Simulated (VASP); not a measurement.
These are r2SCAN meta-GGA, VASP's PBE PAW potentials (set 64) (plane waves; VASP) values and carry that method's errors.

VASP input:

**INCAR**
```
SYSTEM = HgSe
PREC = Accurate
ENCUT = 520
EDIFF = 1E-7
NELM = 100
ALGO = Normal
LREAL = .FALSE.
LASPH = .TRUE.
ISMEAR = 1
SIGMA = 0.1
METAGGA = R2SCAN
LMIXTAU = .TRUE.
LMAXMIX = 6
LWAVE = .FALSE.
LCHARG = .FALSE.
ISIF = 2
```

**KPOINTS**
```
Regular mesh
0
Gamma
 10 10 10
```

POSCAR:
```
HgSe
1.0
  0.0000000000   3.0961956269   3.0961956269
  3.0961956269   0.0000000000   3.0961956269
  3.0961956269   3.0961956269   0.0000000000
Hg Se
1 1
Cart
  0.0000000000   0.0000000000   0.0000000000
  1.5480978135   1.5480978135   1.5480978135
```

POTCAR, in this order: Hg Se (PBE.64 set). Program: vasp_std.

The resulting files:

**OUTCAR**
```
 ion  position               nearest neighbor table
   1  0.000  0.000  0.000-   2 2.68   2 2.68   2 2.68   2 2.68
   2  0.250  0.250  0.250-   1 2.68   1 2.68   1 2.68   1 2.68
  LATTYP: Found a face centered cubic cell.
 ALAT       =     6.1923912538
 Subroutine PRICEL returns:
 Original cell was already a primitive cell.
 Subroutine GETGRP returns: Found 24 space group operations
The static configuration has the point symmetry T_d .
The dynamic configuration has the point symmetry T_d .
 Subroutine INISYM returns: Found 24 space group operations
 Subroutine IBZKPT returns following result:
 Found     47 irreducible k-points:

 Following reciprocal coordinates:
            Coordinates               Weight
  0.000000  0.000000  0.000000      1.000000
  0.100000  0.000000  0.000000      8.000000
  0.200000  0.000000  0.000000      8.000000
  0.300000  0.000000  0.000000      8.000000
  0.400000  0.000000  0.000000      8.000000
  0.500000  0.000000  0.000000      4.000000
  0.100000  0.100000  0.000000      6.000000
  0.200000  0.100000  0.000000     24.000000
  0.300000  0.100000  0.000000     24.000000
  0.400000  0.100000  0.000000     24.000000
  0.500000  0.100000  0.000000     24.000000
 -0.400000  0.100000  0.000000     24.000000
 -0.300000  0.100000  0.000000     24.000000
 -0.200000  0.100000  0.000000     24.000000
 -0.100000  0.100000  0.000000     12.000000
  0.200000  0.200000  0.000000      6.000000
  0.300000  0.200000  0.000000     24.000000
  0.400000  0.200000  0.000000     24.000000
  0.500000  0.200000  0.000000     24.000000
 -0.400000  0.200000  0.000000     24.000000
 -0.300000  0.200000  0.000000     24.000000
 -0.200000  0.200000  0.000000     12.000000
  0.300000  0.300000  0.000000      6.000000
  0.400000  0.300000  0.000000     24.000000
...
```

**OSZICAR**
```
       N       E                     dE             d eps       ncg     rms          rms(c)
DAV:   1     0.500909242438E+02    0.50091E+02   -0.86207E+03  1238   0.124E+03
DAV:   2    -0.645696524141E+02   -0.11466E+03   -0.10889E+03  1342   0.283E+02
DAV:   3    -0.695553763142E+02   -0.49857E+01   -0.49622E+01  1472   0.606E+01
DAV:   4    -0.695812377960E+02   -0.25861E-01   -0.25855E-01  1322   0.452E+00
DAV:   5    -0.695813744547E+02   -0.13666E-03   -0.13665E-03  1462   0.310E-01    0.714E+00
DAV:   6    -0.640014982745E+02    0.55799E+01   -0.36159E+00  1242   0.296E+01    0.946E+00
DAV:   7    -0.641455194642E+02   -0.14402E+00   -0.29027E-01  1222   0.652E+00    0.574E+00
DAV:   8    -0.640212906177E+02    0.12423E+00   -0.17515E-01  1272   0.408E+00    0.124E+00
DAV:   9    -0.641486132487E+02   -0.12732E+00   -0.75530E-02  1232   0.266E+00    0.511E-01
DAV:  10    -0.641417669140E+02    0.68463E-02   -0.58907E-03  1282   0.911E-01    0.257E-01
DAV:  11    -0.641473789409E+02   -0.56120E-02   -0.51056E-03  1237   0.769E-01    0.110E-01
DAV:  12    -0.641496136502E+02   -0.22347E-02   -0.14933E-03  1312   0.343E-01    0.557E-02
DAV:  13    -0.641473489510E+02    0.22647E-02   -0.16303E-03  1222   0.397E-01    0.541E-02
DAV:  14    -0.641493135075E+02   -0.19646E-02   -0.37944E-04  1222   0.179E-01    0.220E-02
DAV:  15    -0.641496013700E+02   -0.28786E-03   -0.50441E-04  1242   0.210E-01    0.840E-03
DAV:  16    -0.641497198117E+02   -0.11844E-03   -0.61118E-05  1232   0.797E-02    0.280E-03
DAV:  17    -0.641497273956E+02   -0.75839E-05   -0.29220E-06  1362   0.176E-02    0.232E-03
DAV:  18    -0.641497284992E+02   -0.11036E-05   -0.10565E-06  1222   0.117E-02    0.152E-03
DAV:  19    -0.641497284658E+02    0.33438E-07   -0.15147E-07   948   0.441E-03
   1 F= -.64149728E+02 E0= -.64149795E+02  d E =0.198837E-03
```

OUTCAR:
```
------------------------ aborting loop because EDIFF is reached ----------------------------------------
  FORCE on cell =-STRESS in cart. coord.  units (eV):
  Direction    XX          YY          ZZ          XY          YZ          ZX
  --------------------------------------------------------------------------------------
  Total       -0.0050782     -0.0050782     -0.0050782      0.0000000      0.0000000      0.0000000
  in kB       -0.1370574     -0.1370574     -0.1370574      0.0000000      0.0000000      0.0000000
  external PRESSURE =      -0.1370574 kB  Pullay stress =       0.0000000 kB
  volume of cell :       59.36
      direct lattice vectors                 reciprocal lattice vectors
     0.000000000  3.096195627  3.096195627    -0.161488504  0.161488504  0.161488504
     3.096195627  0.000000000  3.096195627     0.161488504 -0.161488504  0.161488504
     3.096195627  3.096195627  0.000000000     0.161488504  0.161488504 -0.161488504
 POSITION                                       TOTAL-FORCE (eV/Angst)
 -----------------------------------------------------------------------------------
      0.00000      0.00000      0.00000         0.000000      0.000000      0.000000
      1.54810      1.54810      1.54810        -0.000000     -0.000000     -0.000000
 -----------------------------------------------------------------------------------
    total drift:                                0.000000      0.000000      0.000000
  FREE ENERGIE OF THE ION-ELECTRON SYSTEM (eV)
  ---------------------------------------------------
  free  energy   TOTEN  =       -64.1497284658 eV

  energy  without entropy=      -64.1499273024  energy(sigma->0) =      -64.14979474
```
(Selected blocks of OUTCAR.)

The compound is HgSe in the zinc blende structure. It was relaxed first, which changed the volume by +6 %.
